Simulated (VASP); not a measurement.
## BeI2 (strained 1T (CdI2) bulk): one PBE single-point calculation in two programs

```yaml
crystal:
  lattice:
    - [3.87140, 0.00000, 0.00000]
    - [-1.93570, 3.35273, 0.00000]
    - [0.00000, 0.00000, 6.72419]
  atoms:
    - { symbol: Be, position: [0.00000, 0.00000, 0.00000] }
    - { symbol: I, position: [0.33333, 0.66667, 0.22478] }
    - { symbol: I, position: [0.66667, 0.33333, 0.77522] }
```

The two codes use different PAW datasets and cutoffs. VASP's cell holds 16 valence electrons and the unnamed code's 36. The unnamed code's stress includes a Pulay correction; VASP's doesn't.

Cutoffs: 520 eV in VASP, 420 eV in the unnamed code. k meshes: 12×12×4 and 12×12×4.

```json
{"": "gap between bands v and c", "VASP": "2.45 eV", "unnamed code": "2.45 eV"}
{"": "least direct gap", "VASP": "2.96 eV", "unnamed code": "2.97 eV"}
{"": "pressure", "VASP": "-0.1 GPa", "unnamed code": "-0.1 GPa"}
{"": "largest force", "VASP": "0.09 eV/Å", "unnamed code": "0.10 eV/Å"}
```

Band v is the last that the valence electrons fill when counted band by band, and c is the next. Levels in eV from the top of v, the unnamed code:

```
point    v−1      v     c   c+1
    Γ  -0.23  -0.23  3.63  4.00
    M  -1.04  -0.41  2.57  4.43
    K  -1.38  -1.38  3.09  6.47
    A  -0.25  -0.25  4.00  4.46
    L  -0.90  -0.61  2.49  4.69
    H  -0.69  -0.69  3.98  5.06
```

VASP:

```
point    v−1      v     c   c+1
    Γ  -0.23  -0.23  3.63  3.99
    M  -1.04  -0.41  2.57  4.42
    K  -1.38  -1.38  3.09  6.45
    A  -0.25  -0.25  3.98  4.45
    L  -0.90  -0.61  2.49  4.68
    H  -0.69  -0.69  3.97  5.05
```

Forces (eV/Å), VASP:

```
atom     Fx     Fy      Fz
  Be  0.000  0.000   0.000
   I  0.000  0.000  -0.094
   I  0.000  0.000   0.094
```

unnamed code:

```tsv
atom	Fx	Fy	Fz
Be	0.000	0.000	0.000
I	0.000	0.000	-0.096
I	0.000	0.000	0.096
```

The PBE single point behind this (3 atoms in its input) took 80 s on one MPI rank of Intel Xeon Platinum 8488C. The command was `mpirun -np 1 vasp_std`. The host was shared with other jobs, which can slow a run.
